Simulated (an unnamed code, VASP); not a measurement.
# NaCl in two plane-wave programs

One calculation is typed for both programs; each brings its own data sets. How far apart do they land? The cell is generated by rule, not measured, and may not be a known phase. The cell is taken from a series of runs on this material, whose earlier steps may have relaxed, scaled, displaced or heated it; both programs get it as it stands.

Method: plane waves, with VASP 6.6.1 beside it; PBEsol, in the unnamed code.

The structure was built from a prototype and need not be the compound's stable phase.

## (1) The structure

Symmetry: P6_3/mmc, No. 194, hexagonal system. Conventional cell: a = 3.885 Å, b = 3.885 Å, c = 6.748 Å, α = 90.00°, β = 90.00°, γ = 120.00°. Nearest to Na lie 6 Cl at 2.81 Å. Nearest to Cl lie 6 Na at 2.81 Å. Farther neighbours and most contacts between anions are not listed.

## (2) VASP: zone-centre phonons, PBEsol

Second derivatives magnify differences that forces hide, and they need a tight electronic threshold.

Lines of VASP's logs that name or quote its potential files are left out.

File INCAR:

```
SYSTEM = NaCl
PREC = Accurate
ENCUT = 500
EDIFF = 1E-08
NELM = 120
ISMEAR = 0
SIGMA = 0.01
LREAL = .FALSE.
ALGO = Normal
GGA = PS
NBANDS = 20
LORBIT = 11
LWAVE = .FALSE.
LCHARG = .FALSE.
ISIF = 2
IBRION = 8
LEPSILON = .TRUE.
LASPH = .TRUE.
GGA_COMPAT = .FALSE.
EFERMI = MIDGAP
KPAR = 2
```

File POSCAR:

```
NaCl
1.0
    3.8849606516      0.0000000000      0.0000000000
   -1.9424803258      3.3644746170      0.0000000000
    0.0000000000      0.0000000000      6.7481349738
Na Cl
2 2
Direct
    0.0000000000      0.0000000000      0.0000000000
    0.0000000000      0.0000000000      0.5000000000
    0.3333333333      0.6666666667      0.2500000000
    0.6666666667      0.3333333333      0.7500000000
```

File KPOINTS:

```
Automatic mesh
0
Gamma
6 6 4
0 0 0
```

PAW data sets: Na_pv and Cl (PBE family, release 64).

Command:

```console
$ mpirun -np 2 vasp_std
```

Numbers of over 12 decimals in the logs are rounded to 6 here.

Output:

```text
[banner, memory and clock lines left out]
running    2 mpi-ranks, on    1 nodes
 distrk:  each k-point on    1 cores,    2 groups
 distr:  one band on    1 cores,    1 groups

 POSCAR found type information on POSCAR NaCl
 POSCAR found :  2 types and       4 ions
|                                                                             |
|               ----> ADVICE to this user running VASP <----                  |
|                                                                             |
|     You enforced a specific xc type in the INCAR file but a different       |
|     [... a line on the potential file left out ...]
|     I HOPE YOU KNOW WHAT YOU ARE DOING!                                     |
|                                                                             |

 LDA part: xc-table for (Slater+PW92), standard interpolation
 POSCAR, INCAR and KPOINTS ok, starting setup
 FFT: planning ... GRIDC
 FFT: planning ... GRID_SOFT
 FFT: planning ... GRID
 WAVECAR not read
 entering main loop
       N       E                     dE             d eps       ncg     rms          rms(c)
DAV:   1     0.261043838197E+03    0.26104E+03   -0.13597E+04   856   0.141E+03
DAV:   2     0.105872112503E+02   -0.25046E+03   -0.24169E+03   968   0.370E+02
DAV:   3    -0.135188650300E+02   -0.24106E+02   -0.23966E+02  1008   0.119E+02
DAV:   4    -0.142064718248E+02   -0.68761E+00   -0.68662E+00  1044   0.217E+01
DAV:   5    -0.142236247767E+02   -0.17153E-01   -0.17151E-01  1060   0.334E+00    0.272E+00
DAV:   6    -0.139105584704E+02    0.31307E+00   -0.61546E-01  1040   0.496E+00    0.198E+00
DAV:   7    -0.138876652315E+02    0.22893E-01   -0.13031E-01  1096   0.220E+00    0.133E+00
DAV:   8    -0.138948651574E+02   -0.71999E-02   -0.15913E-02   988   0.111E+00    0.346E-01
DAV:   9    -0.138946303819E+02    0.23478E-03   -0.53153E-04  1040   0.180E-01    0.138E-01
DAV:  10    -0.138948682451E+02   -0.23786E-03   -0.44924E-04   920   0.136E-01    0.285E-02
DAV:  11    -0.138948634285E+02    0.48166E-05   -0.20616E-05  1052   0.348E-02    0.110E-02
DAV:  12    -0.138948631213E+02    0.30717E-06   -0.61282E-06   932   0.155E-02    0.108E-02
DAV:  13    -0.138948636378E+02   -0.51645E-06   -0.12148E-06   960   0.635E-03    0.322E-04
DAV:  14    -0.138948636324E+02    0.53683E-08   -0.14282E-08   924   0.921E-04
   1 F= -.13894864E+02 E0= -.13894864E+02  d E =0.000000E+00
 Linear response reoptimize wavefunctions to high precision
DAV:   1    -0.138948636290E+02    0.34415E-08   -0.13186E-09   784   0.303E-04
DAV:   2    -0.138948636289E+02    0.13824E-09   -0.16892E-10   532   0.136E-04
DAV:   3    -0.138948636290E+02   -0.18190E-09   -0.58610E-11   504   0.803E-05
 Linear response G [H, r] |phi>, progress :
  Direction:   1
       N       E                     dE             d eps       ncg     rms
RMM:   1    -0.877764675696E+02   -0.87776E+02   -0.47505E+02  1454   0.147E+02
RMM:   2    -0.851164101156E+02    0.26601E+01   -0.18956E+01  1614   0.275E+01
RMM:   3    -0.853908757844E+02   -0.27447E+00   -0.12308E+00  1672   0.808E+00
RMM:   4    -0.854018248043E+02   -0.10949E-01   -0.89533E-02  1649   0.225E+00
RMM:   5    -0.854032176738E+02   -0.13929E-02   -0.42217E-03  1728   0.470E-01
RMM:   6    -0.854032752842E+02   -0.57610E-04   -0.14044E-04  1718   0.118E-01
RMM:   7    -0.854032906200E+02   -0.15336E-04   -0.33339E-05  1784   0.364E-02
RMM:   8    -0.854032965690E+02   -0.59490E-05   -0.49805E-05  1667   0.135E-02
RMM:   9    -0.854032912546E+02    0.53144E-05    0.34572E-06  1570   0.483E-03
RMM:  10    -0.854032925190E+02   -0.12644E-05   -0.24416E-05  1513   0.270E-03
RMM:  11    -0.854032910862E+02    0.14329E-05    0.16660E-05  1444   0.163E-03
RMM:  12    -0.854032926183E+02   -0.15321E-05   -0.12646E-05  1245   0.133E-03
RMM:  13    -0.854032923294E+02    0.28885E-06   -0.15703E-06  1164   0.119E-03
RMM:  14    -0.854032927781E+02   -0.44871E-06   -0.24874E-05  1119   0.115E-03
RMM:  15    -0.854032926497E+02    0.12845E-06   -0.42115E-06  1080   0.112E-03
RMM:  16    -0.854032927090E+02   -0.59313E-07   -0.16855E-05  1022   0.112E-03
 Linear response G [H, r] |phi>, progress :
  Direction:   2
       N       E                     dE             d eps       ncg     rms
RMM:   1    -0.904346428257E+02   -0.90435E+02   -0.49326E+02  1423   0.149E+02
RMM:   2    -0.895164647078E+02    0.91818E+00   -0.18007E+01  1573   0.274E+01
RMM:   3    -0.898060395444E+02   -0.28957E+00   -0.17172E+00  1689   0.894E+00
RMM:   4    -0.898197034599E+02   -0.13664E-01   -0.89805E-02  1657   0.226E+00
RMM:   5    -0.898209416543E+02   -0.12382E-02   -0.62021E-03  1725   0.514E-01
RMM:   6    -0.898210008623E+02   -0.59208E-04   -0.24829E-04  1726   0.139E-01
RMM:   7    -0.898210204124E+02   -0.19550E-04   -0.55042E-05  1789   0.428E-02
RMM:   8    -0.898210306900E+02   -0.10278E-04   -0.10114E-04  1698   0.157E-02
[...]
change of polarisation eV/A/(eV/A) component  1 :     0.764    -0.093    -0.009
 dielectric tensor                  component  1 :     2.567    -0.191    -0.019
 Linear response to external field, progress :
  Direction:   2
       N       E                     dE             d eps       ncg     rms          rms(c)
RMM:   1    -0.391758253851E+00   -0.39176E+00   -0.84807E-01  2405   0.551E+00
[...]
Linear response progress:
  Degree of freedom:   1/  4
       N       E                     dE             d eps       ncg     rms          rms(c)
RMM:   1    -0.158359639189E+00   -0.15836E+00   -0.34582E-01  2076   0.522E+00
RMM:   2    -0.162061919321E+00   -0.37023E-02   -0.21518E-02  3038   0.952E-01    0.182E-02
RMM:   3    -0.162243832468E+00   -0.18191E-03   -0.62082E-04  3486   0.168E-01    0.878E-03
RMM:   4    -0.162296395279E+00   -0.52563E-04   -0.43592E-05  3934   0.519E-02    0.274E-03
RMM:   5    -0.162313733630E+00   -0.17338E-04   -0.33639E-06  3908   0.132E-02    0.150E-03
RMM:   6    -0.162323569549E+00   -0.98359E-05   -0.29341E-07  3775   0.405E-03    0.337E-04
RMM:   7    -0.162324622436E+00   -0.10529E-05   -0.14849E-07  4048   0.142E-03    0.136E-04
RMM:   8    -0.162325050458E+00   -0.42802E-06   -0.25082E-08  3979   0.583E-04    0.664E-05
RMM:   9    -0.162325167562E+00   -0.11710E-06   -0.30231E-10  4092   0.269E-04    0.255E-05
RMM:  10    -0.162325080739E+00    0.86823E-07    0.28910E-08  4050   0.121E-04    0.105E-05
RMM:  11    -0.162325086415E+00   -0.56758E-08    0.68387E-09  4079   0.671E-05    0.186E-06
 first order change of Fermi-energy   0.10606E-05
 force on displaced ion       1 direction 1 :  -1.293   0.000   0.000
 Born effective charge ion    1 direction 1 :   1.079   0.000   0.000
 Linear response progress:
  Degree of freedom:   2/  4
       N       E                     dE             d eps       ncg     rms          rms(c)
RMM:   1    -0.160204175558E+00   -0.16020E+00   -0.32886E-01  1110   0.538E+00
RMM:   2    -0.163802383353E+00   -0.35982E-02   -0.20927E-02  1599   0.929E-01    0.258E-02
RMM:   3    -0.163908637757E+00   -0.10625E-03   -0.43550E-04  1779   0.160E-01    0.125E-02
RMM:   4    -0.163936419891E+00   -0.27782E-04   -0.94725E-05  2000   0.601E-02    0.647E-03
RMM:   5    -0.163957554224E+00   -0.21134E-04   -0.12378E-04  1805   0.194E-02    0.285E-03
RMM:   6    -0.163948830171E+00    0.87241E-05   -0.47831E-05  1926   0.931E-03    0.187E-03
RMM:   7    -0.163938034096E+00    0.10796E-04   -0.29600E-05  2061   0.306E-03    0.415E-04
RMM:   8    -0.163933885162E+00    0.41489E-05   -0.31944E-06  1969   0.106E-03    0.241E-04
RMM:   9    -0.163932888621E+00    0.99654E-06   -0.19111E-06  2056   0.387E-04    0.439E-05
RMM:  10    -0.163932564560E+00    0.32406E-06    0.11465E-06  2044   0.138E-04    0.417E-05
RMM:  11    -0.163932762769E+00   -0.19821E-06   -0.10089E-06  1868   0.783E-05    0.760E-06
RMM:  12    -0.163932701803E+00    0.60966E-07   -0.11969E-07  2102   0.363E-05    0.287E-06
RMM:  13    -0.163932718178E+00   -0.16375E-07   -0.26286E-07  2009   0.205E-05    0.185E-06
RMM:  14    -0.163932706522E+00    0.11656E-07   -0.59738E-08  1891   0.135E-05    0.632E-07
RMM:  15    -0.163932708203E+00   -0.16803E-08   -0.74586E-08  1560   0.106E-05    0.231E-07
 first order change of Fermi-energy   0.33766E-05
 force on displaced ion       1 direction 3 :   0.000  -0.000  -3.157
 Born effective charge ion    1 direction 3 :   0.000   0.000   1.112
 Linear response progress:
  Degree of freedom:   3/  4
       N       E                     dE             d eps       ncg     rms          rms(c)
RMM:   1    -0.192112341354E+00   -0.19211E+00    0.15346E-02  4922   0.211E+00
RMM:   2    -0.191771570309E+00    0.34077E-03   -0.30774E-03  4525   0.462E-01    0.593E-02
RMM:   3    -0.192381854760E+00   -0.61028E-03   -0.24639E-04  4526   0.110E-01    0.262E-02
RMM:   4    -0.192916497321E+00   -0.53464E-03   -0.64606E-05  3862   0.499E-02    0.122E-02
RMM:   5    -0.192998609458E+00   -0.82112E-04   -0.51398E-06  4671   0.185E-02    0.609E-03
RMM:   6    -0.192988745265E+00    0.98642E-05   -0.22902E-06  4341   0.895E-03    0.183E-03
RMM:   7    -0.193000379018E+00   -0.11634E-04   -0.99616E-08  4703   0.265E-03    0.115E-03
RMM:   8    -0.193004832519E+00   -0.44535E-05   -0.27544E-08  4183   0.134E-03    0.244E-04
RMM:   9    -0.193001061823E+00    0.37707E-05    0.30519E-07  4741   0.487E-04    0.144E-04
RMM:  10    -0.192998425990E+00    0.26358E-05   -0.24157E-07  4278   0.277E-04    0.523E-05
RMM:  11    -0.192998761123E+00   -0.33513E-06   -0.65219E-07  4912   0.100E-04    0.162E-05
RMM:  12    -0.192999038897E+00   -0.27777E-06    0.42699E-08  4397   0.486E-05    0.335E-06
RMM:  13    -0.192999078839E+00   -0.39942E-07    0.85741E-08  4809   0.306E-05    0.292E-06
RMM:  14    -0.192999083388E+00   -0.45490E-08   -0.33363E-09  3967   0.224E-05    0.158E-06
 first order change of Fermi-energy   0.12253E+00
 force on displaced ion       3 direction 1 :  -1.486  -0.000   0.000
 Born effective charge ion    3 direction 1 :  -1.080   0.000   0.000
 Linear response progress:
  Degree of freedom:   4/  4
       N       E                     dE             d eps       ncg     rms          rms(c)
RMM:   1    -0.217370928980E+00   -0.21737E+00    0.23576E-02  1881   0.213E+00
RMM:   2    -0.217250658182E+00    0.12027E-03   -0.39328E-03  1677   0.527E-01    0.623E-02
RMM:   3    -0.217776380618E+00   -0.52572E-03   -0.46200E-04  1711   0.150E-01    0.245E-02
RMM:   4    -0.218137380636E+00   -0.36100E-03   -0.20613E-04  1779   0.675E-02    0.170E-02
RMM:   5    -0.218079175012E+00    0.58206E-04    0.36767E-05  1855   0.221E-02    0.796E-03
RMM:   6    -0.218059770587E+00    0.19404E-04   -0.65012E-06  1793   0.103E-02    0.330E-03
RMM:   7    -0.218068065763E+00   -0.82952E-05   -0.29730E-06  1807   0.350E-03    0.108E-03
RMM:   8    -0.218062097681E+00    0.59681E-05    0.12283E-06  1748   0.132E-03    0.153E-04
RMM:   9    -0.218061400665E+00    0.69702E-06    0.61977E-07  1914   0.489E-04    0.798E-05
RMM:  10    -0.218061052598E+00    0.34807E-06   -0.41013E-07  1810   0.201E-04    0.115E-05
RMM:  11    -0.218061053051E+00   -0.45317E-09   -0.22771E-07  1932   0.960E-05    0.119E-05
RMM:  12    -0.218060952888E+00    0.10016E-06   -0.94109E-08  1870   0.544E-05    0.314E-06
RMM:  13    -0.218060978988E+00   -0.26100E-07   -0.41446E-07  1961   0.371E-05    0.115E-06
RMM:  14    -0.218060974344E+00    0.46441E-08   -0.24529E-07  1656   0.303E-05    0.616E-07
RMM:  15    -0.218060973864E+00    0.47913E-09   -0.23854E-07  1371   0.288E-05    0.342E-07
RMM:  16    -0.218060975810E+00   -0.19461E-08   -0.24598E-07  1237   0.281E-05    0.322E-08
 first order change of Fermi-energy  -0.38613E-04
 force on displaced ion       3 direction 3 :  -0.000  -0.000  -2.696
 Born effective charge ion    3 direction 3 :   0.000  -0.000  -1.112
 Born effective charges drift removed
 Linear response finished
```

(Continued in part 2 of 3.)

[Lines on the potential files, build, host, timing and source positions are cut from VASP's logs without a mark.]

[Logs are printed without paths, hosts, clocks, repeated set-up lines and the standing remarks that a program may print on its own settings, such as how far it seeks lower states.]

[Hosts, paths, dates, database ids (printed as entryN), source tags and the programs' standing remarks are cut or masked in the printed files.]

[VASP runs that did not converge can be left out without a line of their own.]
